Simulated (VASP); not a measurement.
# Sm3Ta in VASP: a series of runs

The runs below take Sm3Ta through relaxation of cell and atoms, single point, with PBE.

Everything below comes from runs of VASP 6.6.1. Logs are shortened: lines on timing, memory, paths and dates and some standing lists are left out, and cuts for length are marked.

## Step 1: The cell of the first run

It takes space group P4/mmm (No. 123, tetragonal). The conventional cell has a = 4.584 Å, b = 4.584 Å, c = 4.472 Å, α = 90.00°, β = 90.00°, γ = 90.00°. Sm (site symmetry mmm) has 8 Sm at 3.20 to 3.24 Å and 4 Ta at 3.20 Å within 4.2 Å. Sm (site symmetry 4/mmm) has 8 Sm at 3.20 Å and 4 Ta at 3.24 Å within 4.2 Å. Within 4.2 Å of Ta (site symmetry 4/mmm) lie 12 Sm at 3.20 to 3.24 Å.

The cell was generated, and may not be a known phase.

## Step 2: Relaxation of cell and atoms, PBE

File INCAR:

```
SYSTEM = Sm3Ta
ALGO = Normal
EDIFF = 1E-7
EDIFFG = -0.08
ENCUT = 500
GGA = PE
GGA_COMPAT = .FALSE.
IBRION = 2
ISIF = 3
ISMEAR = 0
LASPH = .TRUE.
LCHARG = .FALSE.
LMAXMIX = 6
LREAL = .FALSE.
LWAVE = .FALSE.
NELM = 200
NELMIN = 4
NSW = 36
PREC = Accurate
SIGMA = 0.2
```

File KPOINTS:

```
k-points
0
G
  4 4 5
  0 0 0
```

File POSCAR:

```
Sm3Ta
1.0
    4.5841229500      0.0000000000      0.0000000000
    0.0000000000      4.5841229500      0.0000000000
    0.0000000000      0.0000000000      4.4718846400
Sm Ta
3 1
Direct
    0.0000000000      0.5000000000      0.5000000000
    0.5000000000      0.0000000000      0.5000000000
    0.5000000000      0.5000000000      0.0000000000
    0.0000000000      0.0000000000      0.0000000000
```

Potentials or basis: VASP PAW PBE potentials, release 64 (Sm_3, Ta_pv), 4f in core.

Run with:

```
cat potpaw_PBE.64/Sm_3/POTCAR potpaw_PBE.64/Ta_pv/POTCAR > POTCAR
mpirun -np 1 vasp_std > vasp.out
```

OUTCAR:

```text
SYSTEM = Sm3Ta
   EDIFF = 1E-7
   EDIFFG = -0.08
   ENCUT = 500
   GGA = PE
   IBRION = 2
   ISIF = 3
   ISMEAR = 0
   LASPH = .TRUE.
   LREAL = .FALSE.
   NELM = 200
   NELMIN = 4
   NSW = 36
   PREC = Accurate

 ion  position               nearest neighbor table
   1  0.000  0.500  0.500-   3 3.20   4 3.20   3 3.20   4 3.20   4 3.20   4 3.20   3 3.20   3 3.20
                             2 3.24   2 3.24   2 3.24   2 3.24
   2  0.500  0.000  0.500-   3 3.20   4 3.20   3 3.20   4 3.20   3 3.20   3 3.20   4 3.20   4 3.20
                             1 3.24   1 3.24   1 3.24   1 3.24
   3  0.500  0.500  0.000-   1 3.20   2 3.20   1 3.20   2 3.20   2 3.20   2 3.20   1 3.20   1 3.20
                             4 3.24   4 3.24   4 3.24   4 3.24
   4  0.000  0.000  0.000-   1 3.20   2 3.20   1 3.20   2 3.20   1 3.20   1 3.20   2 3.20   2 3.20
                             3 3.24   3 3.24   3 3.24   3 3.24

  LATTYP: Found a simple tetragonal cell.
 ALAT       =     4.5841229500
 C/A-ratio  =     0.9755158596

  Lattice vectors:

 A1 = (   4.5841229500,   0.0000000000,   0.0000000000)
 A2 = (   0.0000000000,   4.5841229500,   0.0000000000)
 A3 = (   0.0000000000,   0.0000000000,   4.4718846400)

Analysis of symmetry for initial positions (statically):
=====================================================================
 Subroutine PRICEL returns:
 Original cell was already a primitive cell.

 Routine SETGRP: Setting up the symmetry group for a
 simple tetragonal supercell.

 Subroutine GETGRP returns: Found 16 space group operations
 (whereof 16 operations were pure point group operations)
 out of a pool of 16 trial point group operations.

The static configuration has the point symmetry D_4h.

Analysis of symmetry for dynamics (positions and initial velocities):
=====================================================================
 Subroutine PRICEL returns:
 Original cell was already a primitive cell.

 Routine SETGRP: Setting up the symmetry group for a
 simple tetragonal supercell.

 Subroutine GETGRP returns: Found 16 space group operations
 (whereof 16 operations were pure point group operations)
 out of a pool of 16 trial point group operations.

The dynamic configuration has the point symmetry D_4h.

 Subroutine INISYM returns: Found 16 space group operations
 (whereof 16 operations are pure point group operations),
 and found     1 'primitive' translations

----------------------------------------------------------------------------------------

                                     Primitive cell

  volume of cell :      93.9730

  direct lattice vectors                    reciprocal lattice vectors
     4.584122950  0.000000000  0.000000000     0.218144236  0.000000000  0.000000000
     0.000000000  4.584122950  0.000000000     0.000000000  0.218144236  0.000000000
     0.000000000  0.000000000  4.471884640     0.000000000  0.000000000  0.223619364

  length of vectors
     4.584122950  4.584122950  4.471884640     0.218144236  0.218144236  0.223619364

  position of ions in fractional coordinates (direct lattice)
     0.000000000  0.500000000  0.500000000
     0.500000000  0.000000000  0.500000000
     0.500000000  0.500000000  0.000000000
     0.000000000  0.000000000  0.000000000

  ion indices of the primitive-cell ions
   primitive index   ion index
                 1           1
                 2           2
                 3           3
                 4           4

----------------------------------------------------------------------------------------

 KPOINTS: k-points

Automatic generation of k-mesh.
 Grid dimensions read from file:
 generate k-points for:    4    4    5

 Generating k-lattice:

  Cartesian coordinates                     Fractional coordinates (reciprocal lattice)
     0.054536059  0.000000000  0.000000000     0.250000000  0.000000000  0.000000000
     0.000000000  0.054536059  0.000000000     0.000000000  0.250000000  0.000000000
     0.000000000  0.000000000  0.044723873     0.000000000  0.000000000  0.200000000

  Length of vectors
     0.054536059  0.054536059  0.044723873

  Shift w.r.t. Gamma in fractional coordinates (k-lattice)
     0.000000000  0.000000000  0.000000000

 Subroutine IBZKPT returns following result:
 ===========================================

 Found     18 irreducible k-points:

 Following reciprocal coordinates:
            Coordinates               Weight
  0.000000  0.000000  0.000000      1.000000
  0.250000  0.000000  0.000000      4.000000
  0.500000  0.000000  0.000000      2.000000
  0.250000  0.250000  0.000000      4.000000
  0.500000  0.250000  0.000000      4.000000
  0.500000  0.500000  0.000000      1.000000
[... 10 lines left out ...]
  0.500000  0.250000  0.400000      8.000000
  0.500000  0.500000  0.400000      2.000000
   k-points           NKPTS =     18   k-points in BZ     NKDIM =     18   number of bands    NBANDS=     26
   number of dos      NEDOS =    301   number of ions     NIONS =      4
   total plane-waves  NPLWV =  46656
   dimension x,y,z NGX =    36 NGY =   36 NGZ =   36
   dimension x,y,z NGXF=    72 NGYF=   72 NGZF=   72
   ions per type =               3   1
   NGX,Y,Z   is equivalent  to a cutoff of  13.06, 13.06, 13.38 a.u.
   NGXF,Y,Z  is equivalent  to a cutoff of  26.11, 26.11, 26.77 a.u.
 SYSTEM =  Sm3Ta
   PREC   = accura    normal or accurate (medium, high low for compatibility)
   ISTART =      0    job   : 0-new  1-cont  2-samecut
   ICHARG =      2    charge: 1-file 2-atom 10-const
   ISPIN  =      1    spin polarized calculation?
   LNONCOLLINEAR =      F non collinear calculations
   LSORBIT =      F    spin-orbit coupling
   LASPH  =      T    aspherical Exc in radial PAW
   ENCUT  =  500.0 eV  36.75 Ry    6.06 a.u.   8.36  8.36  8.15*2*pi/ulx,y,z
   NELM   =    200;   NELMIN=  4; NELMDL= -5     # of ELM steps
   EDIFF  = 0.1E-06   stopping-criterion for ELM
   LREAL  =      F    real-space projection
   EDIFFG = -.8E-01   stopping-criterion for IOM
   NSW    =     36    number of steps for IOM
   IBRION =      2    ionic relax: 0-MD 1-quasi-New 2-CG
   NFREE  =      1    steps in history (QN), initial steepest desc. (CG)
   ISIF   =      3    stress and relaxation
   ISYM   =      2    0-nonsym 1-usesym 2-fastsym
   POTIM  = 0.5000    time-step for ionic-motion
   TEBEG  =    0.0;   TEEND  =   0.0 temperature during run
   PSTRESS=    0.0 pullay stress
   NELECT =      44.0000    total number of electrons
   NUPDOWN=      -1.0000    fix difference up-down
   EMIN   =  10.00;   EMAX   =-10.00  energy-range for DOS
   EFERMI =   0.00;   METHOD = LEGACY
   ISMEAR =     0;   SIGMA  =   0.20  broadening in eV -4-tet -1-fermi 0-gaus
   EFERMI_NEDOS =   21; number of points for ismear=-14 and -15
   IALGO  =     38    algorithm
   IMIX   =      4    mixing-type and parameters
     AMIX     =   0.40;   BMIX     =  1.00
     AMIX_MAG =   1.60;   BMIX_MAG =  1.00
  volume/ion in A,a.u.               =      23.49       158.54
  Fermi-wavevector in a.u.,A,eV,Ry     =   1.271232  2.402279 21.987421  1.616030
  Thomas-Fermi vector in A             =   2.404176
   LORBIT       =      0    0 simple, 1 ext, 2 COOP (PROOUT), +10 PAW based schemes
   GGA     = PE    functional components
   LHFCALC =     F    Hartree Fock is set to
   AEXX    =    0.0000 exact exchange contribution
   IVDW    =     0    specifies the selected vdW correction
   LEPSILON=     F    determine dielectric tensor
   LRPA    =     F    only Hartree local field effects (RPA)
 conjugate gradient relaxation of ions
 non-spin polarized calculation
 Gauss-broadening in eV      SIGMA  =   0.20
  energy-cutoff  :      500.00
  volume of cell :       93.97
 maximum number of plane-waves:      2429
 NGX is ok and might be reduce to    36
   NGX = 17   NGY = 17   NGZ = 17

--------------------------------------- Ionic step        1  -------------------------------------------

 number of electron      44.0000002 magnetization

 Free energy of the ion-electron system (eV)
  ---------------------------------------------------
  ext. energy  EPLUGINS =         0.00000000
  ---------------------------------------------------
  free energy    TOTEN  =       -23.42737646 eV

  energy without entropy =      -23.33610409  energy(sigma->0) =      -23.38174027

------------------------ aborting loop because EDIFF is reached ----------------------------------------

  FORCE on cell =-STRESS in cart. coord.  units (eV):
  Direction    XX          YY          ZZ          XY          YZ          ZX
  --------------------------------------------------------------------------------------
  -------------------------------------------------------------------------------------
  Total        7.9470843      7.9470843      8.8320174      0.0000000      0.0000000      0.0000000
  in kB      135.4925124    135.4925124    150.5800344      0.0000000      0.0000000      0.0000000
  external PRESSURE =     140.5216864 kB  Pullay stress =       0.0000000 kB
[... 23 lines left out ...]
  energy  without entropy=      -23.3361040899  energy(sigma->0) =      -23.38174027

--------------------------------------- Ionic step        2  -------------------------------------------

 number of electron      44.0000004 magnetization

 E-fermi :   3.1388     XC(G=0): -10.0649

 val. band max:        3.1284185915   @ k =   0.5000   0.5000   0.2000
 cond. band min:       3.1529386358   @ k =   0.5000   0.0000   0.2000
 fundamental gap:      0.0245200443
 Fermi energy:         3.1387775782

 k-point     1 :       0.0000    0.0000    0.0000
  band No.  band energies     occupation
      1     -37.8337      2.00000
      2     -37.7096      2.00000
      3     -37.7005      2.00000
      4     -31.5986      2.00000
      5     -31.5917      2.00000
      6     -31.5917      2.00000
[... 546 lines left out ...]
  energy  without entropy=      -23.8384225904  energy(sigma->0) =      -23.89838573

--------------------------------------- Ionic step        3  -------------------------------------------

 number of electron      43.9999999 magnetization

 Free energy of the ion-electron system (eV)
  ---------------------------------------------------
  ext. energy  EPLUGINS =         0.00000000
  ---------------------------------------------------
  free energy    TOTEN  =       -24.15033055 eV

  energy without entropy =      -24.04600176  energy(sigma->0) =      -24.09816616

 E-fermi :   3.6957     XC(G=0): -10.5084

 val. band max:        3.6915948833   @ k =   0.5000   0.2500   0.4000
 cond. band min:       3.7076424021   @ k =   0.5000   0.0000   0.2000
 fundamental gap:      0.0160475188
 Fermi energy:         3.6957305507

 k-point     1 :       0.0000    0.0000    0.0000
  band No.  band energies     occupation
      1     -37.0767      2.00000
      2     -36.8860      2.00000
      3     -36.8759      2.00000
      4     -30.8775      2.00000
      5     -30.8684      2.00000
      6     -30.8684      2.00000
[... 542 lines left out ...]
  FREE ENERGIE OF THE ION-ELECTRON SYSTEM (eV)
  ---------------------------------------------------
  free  energy   TOTEN  =       -24.1503305520 eV

  energy  without entropy=      -24.0460017585  energy(sigma->0) =      -24.09816616

 reached required accuracy - stopping structural energy minimisation
```

It took 56 s on 1 thread of Intel Xeon 6975P-C (Granite Rapids), shared host; peak memory 0.23 GiB.

What came out:

```yaml
Free_energy: -24.1503 eV
Relaxed_volume: 28.21 Å³/atom
Relaxed_cell: a = 4.862 Å, b = 4.862 Å, c = 4.773 Å, α = 90.00°, β = 90.00°, γ = 90.00°
Space_group_after_relaxing_to_0.1_Å: Pm-3m (No. 221)
Energy_gained_by_relaxing: 180.7 meV/atom
Ionic_steps: 3
Pressure_after_relaxing: 0.0 GPa
Band_gap_on_the_k_mesh: zero (bands 22 and 23 overlap by 1.16 eV)
```

Step by step:
```
step  energy change (eV)  largest force (eV/Å)  pressure (GPa)  volume (Å³)
   1              0.0000                0.0000           14.05        93.97
   2             -0.5310                0.0000           -4.73       124.87
   3             -0.7230                0.0000           -0.01       112.82
```

Final structure:
```
CELL_PARAMETERS angstrom
4.86189 0.00000 0.00000
0.00000 4.86189 0.00000
0.00000 0.00000 4.77302
ATOMIC_POSITIONS crystal
Sm 0.00000 0.50000 0.50000
Sm 0.50000 0.00000 0.50000
Sm 0.50000 0.50000 0.00000
Ta 0.00000 0.00000 0.00000
```

Caveat: the volume moved by over 15 % at a fixed basis, so the end points are rough; the highest band is partly filled, so the run has too few bands; spin-orbit coupling is left out, which moves the levels of the heavy elements; the 4f electrons are frozen in the core, so they carry no moment and show no levels.

## Step 3: Single point, PBE

This run uses another cell than the first one, of 27.95 Å³/atom.

File INCAR:

```
SYSTEM = Sm3Ta
  PREC = Accurate
  ENCUT = 500
  EDIFF = 1E-6
  ISMEAR = 0
  SIGMA = 0.1
  LREAL = .False.
  LASPH = .True.
  NELM = 200
  ALGO = Normal
  ISIF = 2
  LWAVE = .False.
  LCHARG = .True.
  GGA = PE
  LELF = .True.
  LVHAR = .True.
  NBANDS = 30
  GGA_COMPAT = .False.
  LMAXMIX = 6
```

File KPOINTS:

```
Automatic mesh
0
Gamma
  8 8 8
  0 0 0
```

File POSCAR:

```
Sm3Ta
1.0
    4.8176630169      0.0000000000      0.0000000000
    0.0000000000      4.8176630169      0.0000000000
    0.0000000000      0.0000000000      4.8176630169
Sm Ta
3 1
Direct
    0.0000000000      0.5000000000      0.5000000000
    0.5000000000      0.0000000000      0.5000000000
    0.5000000000      0.5000000000      0.0000000000
    0.0000000000      0.0000000000      0.0000000000
```

Potentials or basis: VASP PAW PBE potentials, release 64 (Sm_3, Ta_pv), 4f in core.

Run with:

```
cat potpaw_PBE.64/Sm_3/POTCAR potpaw_PBE.64/Ta_pv/POTCAR > POTCAR
mpirun -np 1 vasp_std > vasp.out
```

Run time: 38 s. Hardware: 1 thread of Intel Xeon 6975P-C (Granite Rapids), shared host; peak memory 0.26 GiB.

It converged, with:

```
Free energy            : -24.1004 eV
Pressure               : 0.4 GPa
Band gap on the k mesh : zero (bands 22 and 23 overlap by 1.23 eV)
```

Levels at points of the mesh, in eV from the Fermi level:
```tsv
k point	band 19	band 20	band 21	band 22	band 23	band 24	band 25	band 26
(0.00, 0.00, 0.00)	-2.44	-1.81	-1.81	-1.81	1.28	1.28	1.28	3.33
(0.50, 0.00, 0.00)	-1.21	-0.83	-0.32	-0.01	-0.01	0.06	0.06	0.65
(0.50, 0.50, 0.00)	-1.06	-0.33	-0.20	-0.09	-0.09	0.17	0.39	0.39
(0.50, 0.50, 0.50)	-2.32	0.50	0.50	0.96	0.96	0.96	1.52	1.52
```

Caveat: spin-orbit coupling is left out, which moves the levels of the heavy elements; the 4f electrons are frozen in the core, so they carry no moment and show no levels. Spin polarisation is off, so any magnetic state and its effect on volume and gap are missing.

## Step 4: Relaxation of cell and atoms, PBE

This run uses another cell than the first one, of 28.15 Å³/atom.

File INCAR:

```
SYSTEM = Sm3Ta
PREC = Accurate ; ENCUT = 500
EDIFF = 1E-7 ; ISMEAR = 0
SIGMA = 0.2 ; LREAL = .FALSE.
LASPH = .TRUE. ; NELM = 200
ALGO = Normal ; ISIF = 3
LWAVE = .FALSE. ; LCHARG = .FALSE.
GGA = PE ; IBRION = 2
NSW = 36 ; EDIFFG = -0.08
GGA_COMPAT = .FALSE. ; NELMIN = 4
LMAXMIX = 6
```

File KPOINTS:

```
Automatic mesh
0
G
  4 4 4
  0 0 0
```

File POSCAR:

```
Sm3Ta
1.0
    4.7910120600      0.0000000000      0.0000000000
    0.0000000000      4.7910120600      0.0000000000
    0.0000000000      0.0000000000      4.9052629700
Sm Ta
3 1
Direct
    0.5000000000      0.0000000000      0.5000000000
    0.0000000000      0.5000000000      0.5000000000
    0.0000000000      0.0000000000      0.0000000000
    0.0000000000      0.0000000000      0.5000000000
```

Run with:

```
cat potpaw_PBE.64/Sm_3/POTCAR potpaw_PBE.64/Ta_pv/POTCAR > POTCAR
mpirun -np 1 vasp_std > vasp.out
```

Wall time 66 s (1 thread of Intel Xeon 6975P-C (Granite Rapids), shared host); peak memory 0.23 GiB.

The run converged. Its results:

| Quantity | Value |
| --- | --- |
| Free energy | -21.8284 eV |
| Relaxed volume | 45.55 Å³/atom |
| Relaxed cell | a = 5.670 Å, b = 5.670 Å, c = 5.667 Å, α = 90.00°, β = 90.00°, γ = 90.00° |
| Space group after relaxing (to 0.1 Å) | Pm-3m (No. 221) |
| Energy gained by relaxing | 1431.8 meV/atom |
| Ionic steps | 3 |
| Pressure after relaxing | -0.1 GPa |
| Band gap on the k mesh | zero (bands 22 and 23 overlap by 0.23 eV) |

Step by step:
```
step  energy change (eV)  largest force (eV/Å)  pressure (GPa)  volume (Å³)
   1              0.0000                0.0000           40.53       112.59
   2             -3.2660                0.0000           -6.26       272.89
   3             -5.7274                0.0000           -0.15       182.19
```

Final structure:
```
Sm Ta
1.0
     5.67005    0.00000    0.00000
     0.00000    5.67005    0.00000
     0.00000    0.00000    5.66689
Sm Ta
3 1
Direct
  0.50000 0.00000 0.50000
  0.00000 0.50000 0.50000
  0.00000 0.00000 0.00000
  0.00000 0.00000 0.50000
```

Levels at points of the mesh, in eV from the Fermi level:
| k point | band 20 | band 21 | band 22 | band 23 | band 24 | band 25 |
| --- | --- | --- | --- | --- | --- | --- |
| (0.00, 0.00, 0.00) | -1.36 | -1.36 | -1.33 | -0.01 | -0.01 | 2.23 |
| (0.50, 0.00, 0.00) | -1.20 | -1.20 | -0.54 | 0.73 | 0.80 | 0.80 |
| (0.50, 0.50, 0.00) | -1.04 | -0.60 | 0.19 | 0.37 | 0.76 | 0.76 |
| (0.00, 0.00, 0.50) | -1.20 | -1.20 | -0.54 | 0.74 | 0.80 | 0.87 |
| (0.50, 0.00, 0.50) | -1.04 | -0.60 | 0.18 | 0.38 | 0.76 | 0.76 |
| (0.50, 0.50, 0.50) | -0.35 | -0.02 | -0.02 | -0.02 | 1.24 | 1.24 |

Caveat: the volume moved by over 15 % at a fixed basis, so the end points are rough; spin-orbit coupling is left out, which moves the levels of the heavy elements; the 4f electrons are frozen in the core, so they carry no moment and show no levels. Spin polarisation is off, so any magnetic state and its effect on volume and gap are missing.

## Step 5: Overview

```tsv
task	cell	k mesh	smearing	gap on the mesh (eV)	pressure (GPa)	relaxed volume (Å³/atom)
relaxation of cell and atoms	relaxed from a = 4.584, b = 4.584, c = 4.472 Å, 4 atoms, atomic positions A	4 × 4 × 5	gaussian 0.2 eV	none	0.0	28.21
single point	a = 4.818 Å, 4 atoms, atomic positions A	8 × 8 × 8	gaussian 0.1 eV	none	0.4	-
relaxation of cell and atoms	relaxed from a = 4.791, b = 4.791, c = 4.905 Å, 4 atoms, atomic positions B	4 × 4 × 4	gaussian 0.2 eV	none	-0.1	45.55
```

Alike in all rows: level PBE; potentials or basis VASP PAW PBE potentials, release 64 (Sm_3, Ta_pv), 4f in core; no spin polarisation; cutoff (eV) 500.

Caveats: spin-orbit coupling is left out, which moves the levels of the heavy elements; the 4f electrons are frozen in the core, so they carry no moment and show no levels; the volume moved by over 15 % at a fixed basis, so the end points are rough (at least some runs); the highest band is partly filled, so the run has too few bands (at least some runs).

Total energies depend on the potentials used, so only differences within one code and one set of settings carry meaning.

The gap in the log of VASP goes by the Fermi energy; the results here count the filled bands.